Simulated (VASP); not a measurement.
Input:

```xyz
3
Lattice="0.0000 2.5460 2.5460 2.5460 0.0000 2.5460 2.5460 2.5460 0.0000" Properties=species:S:1:pos:R:3 pbc="T T T"
Zr     0.0000     0.0000     0.0000
O      1.2730     1.2730     1.2730
O      3.8190     3.8190     3.8190
```

Computed with r2SCAN meta-GGA, VASP's PBE PAW potentials (set 64) (plane waves; VASP 6.6.1). Settings: 600 eV cut-off, 10×10×10 Γ-centred mesh, Gaussian smearing of 0.050 eV, potentials Zr_sv O.

Each row applies one change to this cell, which was relaxed at other settings and keeps the small stress of the first row; at a fixed cut-off the stress holds a Pulay part, so it need not integrate to ΔE exactly. Stress is in GPa, positive when the cell is compressed; gaps are those on the k-mesh, and 0.00 means metallic.

```tsv
change	ΔE (meV/atom)	σxx	σyy	σzz	largest shear component, with its sign (GPa)	largest force (eV/Å)	gap (eV)
none	0.0	-0.28	-0.28	-0.28	0.00	0.000	3.87
shear strain γ_xy = +0.5 % with the ions relaxed	0.1	-0.29	-0.29	-0.29	-0.36	0.003	3.87
shear strain γ_xy = -0.5 % with the ions relaxed	0.1	-0.29	-0.29	-0.29	0.36	0.003	3.87
shear strain γ_xy = +1.0 % with the ions relaxed	0.3	-0.27	-0.27	-0.28	-0.73	0.004	3.87
shear strain γ_xy = -1.0 % with the ions relaxed	0.3	-0.27	-0.27	-0.28	0.73	0.004	3.87
shear strain γ_xy = +1.5 % with the ions relaxed	0.6	-0.25	-0.25	-0.27	-1.07	0.000	3.87
shear strain γ_xy = -1.5 % with the ions relaxed	0.6	-0.25	-0.25	-0.27	1.07	0.002	3.87
shear strain γ_xy = +2.0 % with the ions relaxed	1.0	-0.23	-0.23	-0.25	-1.43	0.000	3.87
shear strain γ_xy = -2.0 % with the ions relaxed	1.0	-0.22	-0.22	-0.25	1.43	0.000	3.87
shear strain γ_xy = +2.5 % with the ions relaxed	1.5	-0.19	-0.19	-0.22	-1.79	0.000	3.87
shear strain γ_xy = -2.5 % with the ions relaxed	1.5	-0.19	-0.19	-0.22	1.79	0.000	3.87
shear strain γ_xy = +3.0 % with the ions relaxed	2.2	-0.14	-0.14	-0.19	-2.15	0.000	3.87
shear strain γ_xy = -3.0 % with the ions relaxed	2.2	-0.14	-0.14	-0.19	2.15	0.000	3.87
```

Failed runs are left out, and for metals the shear rows, which the mesh's noise covers.

The compound is ZrO2 in the fluorite structure, the high-temperature cubic form, which is unstable at 0 K; the monoclinic form is the stable one.
